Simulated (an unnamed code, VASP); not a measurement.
**SiTe2 in two plane-wave programs**

Wanted: the spread between two codes on one cell, functional and k mesh. The cell is generated by rule, not measured, and may not be a known phase. The cell is taken from a series of runs on this material, whose earlier steps may have relaxed, scaled, displaced or heated it; both programs get it as it stands.

Calculated with the unnamed code; plane waves, with VASP 6.6.1 beside it; r2SCAN.

The structure was built from a prototype and need not be the compound's stable phase.

## (1) Starting point

It takes space group Pnnm (No. 58, orthorhombic). Conventional cell: a = 6.377 Å, b = 6.498 Å, c = 3.929 Å, α = 90.00°, β = 90.00°, γ = 90.00°. Nearest to Si lie 6 Te at 2.72 to 2.81 Å. Nearest to Te lie 3 Si at 2.72 to 2.81 Å. Farther neighbours and most contacts between anions are not listed.

## (2) VASP: relaxation of cell and atoms, r2SCAN

The relaxed volume is the usual yardstick between codes: in a stiff, nearly cubic crystal its relative difference is about their pressure difference at one cell divided by the bulk modulus.

Lines of VASP's logs that name or quote its potential files are left out.

Input file INCAR:

```
SYSTEM = SiTe2
PREC = Accurate
ENCUT = 550
EDIFF = 1E-07
NELM = 120
ISMEAR = 1
SIGMA = 0.2
LREAL = .FALSE.
ALGO = Normal
METAGGA = R2SCAN
LASPH = .TRUE.
NBANDS = 22
LORBIT = 11
LWAVE = .FALSE.
LCHARG = .FALSE.
ISIF = 3
IBRION = 2
NSW = 80
EDIFFG = -0.005
GGA_COMPAT = .FALSE.
NELMIN = 4
LMIXTAU = .TRUE.
KPAR = 2
```

Input file POSCAR:

```
SiTe2
1.0
    6.3769570000      0.0000000000      0.0000000000
    0.0000000000      6.4980460000      0.0000000000
    0.0000000000      0.0000000000      3.9292260000
Si Te
2 4
Direct
    0.0000000000      0.0000000000      1.0000000000
    0.5000000000      0.5000000000      0.5000000000
    0.3636612259      0.2438494587      1.0000000000
    0.6363387741      0.7561505413      1.0000000000
    0.8636612259      0.2561505413      0.5000000000
    0.1363387741      0.7438494587      0.5000000000
```

Input file KPOINTS:

```
Automatic mesh
0
Gamma
6 6 10
0 0 0
```

The projector-augmented-wave data sets are Si and Te (PBE family, release 64).

The run is started by

```sh
$ mpirun -np 2 vasp_std
```

Numbers of over 12 decimals in the logs are rounded to 6 here.

The program printed:

```text
[banner, memory and clock lines left out]
running    2 mpi-ranks, on    1 nodes
 distrk:  each k-point on    1 cores,    2 groups
 distr:  one band on    1 cores,    1 groups

 POSCAR found type information on POSCAR SiTe
 POSCAR found :  2 types and       6 ions
|                                                                             |
|               ----> ADVICE to this user running VASP <----                  |
|                                                                             |
|     You enforced a specific xc type in the INCAR file but a different       |
|     [... a line on the potential file left out ...]
|     I HOPE YOU KNOW WHAT YOU ARE DOING!                                     |
|                                                                             |

 LDA part: xc-table for (None), standard interpolation
 POSCAR, INCAR and KPOINTS ok, starting setup
 FFT: planning ... GRIDC
 FFT: planning ... GRID_SOFT
 FFT: planning ... GRID
 WAVECAR not read
 entering main loop
       N       E                     dE             d eps       ncg     rms          rms(c)
DAV:   1     0.413101319180E+02    0.41310E+02   -0.12718E+04  4224   0.127E+03
DAV:   2    -0.111555488362E+03   -0.15287E+03   -0.14549E+03  5408   0.180E+02
DAV:   3    -0.122602527850E+03   -0.11047E+02   -0.10656E+02  5322   0.498E+01
DAV:   4    -0.122850026833E+03   -0.24750E+00   -0.24658E+00  5130   0.853E+00
DAV:   5    -0.122857149960E+03   -0.71231E-02   -0.71211E-02  5728   0.153E+00    0.112E+01
DAV:   6    -0.119179958326E+03    0.36772E+01   -0.32242E-01  4680   0.457E+00    0.792E+00
DAV:   7    -0.115829308332E+03    0.33506E+01   -0.18141E+00  4938   0.700E+00    0.386E+00
DAV:   8    -0.117286440020E+03   -0.14571E+01   -0.34547E-01  4644   0.403E+00    0.838E-01
DAV:   9    -0.117672081205E+03   -0.38564E+00   -0.12526E-01  4884   0.240E+00    0.764E-01
DAV:  10    -0.117755254280E+03   -0.83173E-01   -0.16011E-01  4398   0.320E+00    0.257E-01
DAV:  11    -0.117797796319E+03   -0.42542E-01   -0.27557E-02  4482   0.119E+00    0.342E-01
DAV:  12    -0.117793043615E+03    0.47527E-02   -0.43098E-03  5082   0.496E-01    0.352E-01
DAV:  13    -0.117799616952E+03   -0.65733E-02   -0.46160E-03  4494   0.543E-01    0.117E-01
DAV:  14    -0.117799348148E+03    0.26880E-03   -0.24975E-04  4788   0.117E-01    0.122E-01
DAV:  15    -0.117799643982E+03   -0.29583E-03   -0.17531E-04  4812   0.104E-01    0.825E-02
DAV:  16    -0.117799635899E+03    0.80832E-05   -0.23841E-05  4884   0.485E-02    0.387E-02
DAV:  17    -0.117799664523E+03   -0.28624E-04   -0.53568E-05  4434   0.692E-02    0.206E-02
DAV:  18    -0.117799669138E+03   -0.46144E-05   -0.13080E-05  4500   0.361E-02    0.113E-02
DAV:  19    -0.117799671557E+03   -0.24193E-05   -0.35941E-06  4692   0.189E-02    0.154E-03
DAV:  20    -0.117799672689E+03   -0.11322E-05   -0.79799E-07  4716   0.941E-03    0.296E-03
DAV:  21    -0.117799672417E+03    0.27252E-06   -0.19583E-07  3010   0.412E-03    0.745E-04
DAV:  22    -0.117799672718E+03   -0.30140E-06   -0.59654E-08  2502   0.251E-03    0.868E-04
DAV:  23    -0.117799672805E+03   -0.86702E-07   -0.76593E-09  2346   0.653E-04
   1 F= -.11779967E+03 E0= -.11780018E+03  d E =-.117800E+03
[...]
2 F= -.11779985E+03 E0= -.11780038E+03  d E =-.178750E-03
[...]
3 F= -.11779988E+03 E0= -.11780044E+03  d E =-.204709E-03
[...]
4 F= -.11779989E+03 E0= -.11780044E+03  d E =-.214423E-03
[...]
5 F= -.11779997E+03 E0= -.11780054E+03  d E =-.863034E-04
[...]
6 F= -.11779997E+03 E0= -.11780054E+03  d E =-.863964E-04
 curvature:  -0.81 expect dE=-0.130E-04 dE for cont linesearch -0.976E-08
 trial: gam= 0.10472 g(F)=  0.110E-04 g(S)=  0.492E-05 ort = 0.153E-05 (trialstep = 0.115E+01)
 search vector abs. value=  0.184E-04
 bond charge predicted
       N       E                     dE             d eps       ncg     rms          rms(c)
DAV:   1    -0.117799985356E+03   -0.11779E-04   -0.55137E-04  4254   0.110E-01    0.136E-02
DAV:   2    -0.117799987172E+03   -0.18168E-05   -0.26175E-05  5158   0.259E-02    0.474E-03
DAV:   3    -0.117799987121E+03    0.51756E-07   -0.10656E-06  4896   0.607E-03    0.247E-03
DAV:   4    -0.117799986925E+03    0.19525E-06   -0.47068E-07  4660   0.392E-03    0.744E-04
DAV:   5    -0.117799986837E+03    0.88682E-07   -0.63216E-08  2250   0.209E-03
   7 F= -.11779999E+03 E0= -.11780057E+03  d E =-.132127E-04
 trial-energy change:   -0.000013  1 .order   -0.000015   -0.000018   -0.000011
 step:   2.9453(harm=  2.9453)  dis= 0.00083  next Energy=  -117.799997 (dE=-0.237E-04)
 reached required accuracy - stopping structural energy minimisation
```

From OUTCAR (step 2):

```text
ion  position               nearest neighbor table
   1  0.000  0.000  0.000-   5 2.72   6 2.72   5 2.72   6 2.72   3 2.81   4 2.81
   2  0.500  0.500  0.500-   3 2.72   4 2.72   3 2.72   4 2.72   5 2.81   6 2.81
   3  0.364  0.244  0.000-   2 2.72   2 2.72   1 2.81   4 3.61
   4  0.636  0.756  0.000-   2 2.72   2 2.72   1 2.81   3 3.61
   5  0.864  0.256  0.500-   1 2.72   1 2.72   2 2.81   6 3.61
   6  0.136  0.744  0.500-   1 2.72   1 2.72   2 2.81   5 3.61

  LATTYP: Found a simple orthorhombic cell.
 ALAT       =     3.9292260000
 B/A-ratio  =     1.6229550044
 C/A-ratio  =     1.6537725242

 Subroutine GETGRP returns: Found  8 space group operations
 (whereof  4 operations were pure point group operations)

The static configuration has the point symmetry C_2h.
 The point group associated with its full space group is D_2h.

 Found     96 irreducible k-points:

   k-points           NKPTS =     96   k-points in BZ     NKDIM =     96   number of bands    NBANDS=     22

   dimension x,y,z NGX =    50 NGY =   50 NGZ =   30
   dimension x,y,z NGXF=   100 NGYF=  100 NGZF=   60

   ENCUT  =  550.0 eV  40.42 Ry    6.36 a.u.  12.19 12.43  7.51*2*pi/ulx,y,z

   NELECT =      32.0000    total number of electrons

 k-points in reciprocal lattice and weights: Automatic mesh
   0.00000000  0.00000000  0.00000000       0.003
   0.16666667  0.00000000  0.00000000       0.006
   0.33333333  0.00000000  0.00000000       0.006
   0.50000000  0.00000000  0.00000000       0.003
   0.00000000  0.16666667  0.00000000       0.006
   0.16666667  0.16666667  0.00000000       0.011
   0.33333333  0.16666667  0.00000000       0.011
   0.50000000  0.16666667  0.00000000       0.006
   0.00000000  0.33333333  0.00000000       0.006
[...]
0.33333333  0.50000000  0.50000000       0.006
   0.50000000  0.50000000  0.50000000       0.003

 average (electrostatic) potential at core
       1 -86.9372       2 -86.9372       3 -92.8915       4 -92.8915       5 -92.8915
       6 -92.8915

 E-fermi :   6.5821

 k-point     1 :       0.0000    0.0000    0.0000
  band No.  band energies     occupation
    ...
     11       4.7556      2.00000
     12       5.3843      2.00000
     13       5.4145      2.00000
     14       6.0667      2.00163
     15       6.1328      2.00665
     16       7.0944     -0.00175
     17       7.1107     -0.00120
     18       7.5553     -0.00000
     19       8.6988     -0.00000
     20       8.9004     -0.00000
    ...

 k-point     2 :       0.1667    0.0000    0.0000
  band No.  band energies     occupation
    ...
     12       5.0610      2.00000
     13       5.4857      2.00000
     14       6.0610      2.00143
     15       6.1888      2.01777
     16       6.3363      2.07091
     17       7.1477     -0.00047
     18       7.5118     -0.00000
     19       8.9154     -0.00000
     20       9.1070     -0.00000
     21       9.2862     -0.00000
    ...

 k-point     3 :       0.3333    0.0000    0.0000
  band No.  band energies     occupation
    ...
     12       4.4826      2.00000
     13       5.2226      2.00000
     14       5.6828      2.00000
     15       5.9553      2.00009
     16       6.1582      2.01067
     17       7.2424     -0.00003
     18       7.3421     -0.00000
     19       8.9690     -0.00000
     20       9.3364     -0.00000
     21       9.4244     -0.00000
    ...

  Total        0.0038626      0.0129417      0.0012108      0.0000000      0.0000000      0.0000000
  in kB        0.0380016      0.1273250      0.0119124      0.0000000      0.0000000      0.0000000
  external PRESSURE =       0.0590797 kB  Pullay stress =       0.0000000 kB

  energy-cutoff  :      550.00
  volume of cell :      162.85
      direct lattice vectors                 reciprocal lattice vectors
     6.358684251 -0.000000000  0.000000000     0.157265239  0.000000000  0.000000000
    -0.000000000  6.505153975  0.000000000     0.000000000  0.153724263  0.000000000
     0.000000000  0.000000000  3.936978450     0.000000000  0.000000000  0.254001898

 POSITION                                       TOTAL-FORCE (eV/Angst)
 -----------------------------------------------------------------------------------
     -0.00000      6.50515      0.00000         0.000000      0.000000      0.000000
      3.17934      3.25258      1.96849        -0.000000      0.000000      0.000000
      2.31290      1.58648      0.00000         0.003630      0.003240     -0.000000
      4.04578      4.91868      3.93698        -0.003630     -0.003240      0.000000
      5.49224      1.66610      1.96849         0.003630     -0.003240     -0.000000
      0.86644      4.83905      1.96849        -0.003630      0.003240      0.000000
 -----------------------------------------------------------------------------------
    total drift:                                0.000000     -0.000000     -0.000000

  FREE ENERGIE OF THE ION-ELECTRON SYSTEM (eV)
  ---------------------------------------------------
  free  energy   TOTEN  =      -117.7999868366 eV

  energy  without entropy=     -117.8017288361  energy(sigma->0) =     -117.80056750

 reached required accuracy - stopping structural energy minimisation

 total charge
# of ion       s       p       d       tot
------------------------------------------
    1        0.797   0.690   0.000   1.486
    2        0.797   0.690   0.000   1.486
    3        1.401   1.949   0.043   3.394
    4        1.401   1.949   0.043   3.394
    5        1.401   1.949   0.043   3.394
    6        1.401   1.949   0.043   3.394
--------------------------------------------------
tot          7.199   9.176   0.172  16.547

[... 3 further parts left out ...]
```

CONTCAR:

```
SiTe2
   1.00000000000000
     6.3586842507661059   -0.0000000000000000    0.0000000000000000
    -0.0000000000000000    6.5051539748647462    0.0000000000000000
     0.0000000000000000    0.0000000000000000    3.9369784498774760
  Si              Te
     2     4
Direct
     0.0000000000000000    1.0000000000000000    0.0000000000000000
     0.5000000000000000    0.5000000000000000    0.5000000000000000
     0.3637387708638917    0.2438800304241021    0.0000000000000000
     0.6362612291361085    0.7561199695758978    1.0000000000000000
     0.8637387708638915    0.2561199695758979    0.5000000000000000
     0.1362612291361084    0.7438800304241022    0.5000000000000000
```

The run keeps the 8 symmetry operations of its start, so it cannot find a distortion of lower symmetry.

(Part 1 of 2 ends here.)

[Lines on the potential files, build, host, timing and source positions are cut from VASP's logs without a mark.]

[Logs are printed without paths, hosts, clocks, repeated set-up lines and the standing remarks that a program may print on its own settings, such as how far it seeks lower states.]

[Hosts, paths, dates, database ids (printed as entryN), source tags and the programs' standing remarks are cut or masked in the printed files.]

[VASP runs that did not converge can be left out without a line of their own.]
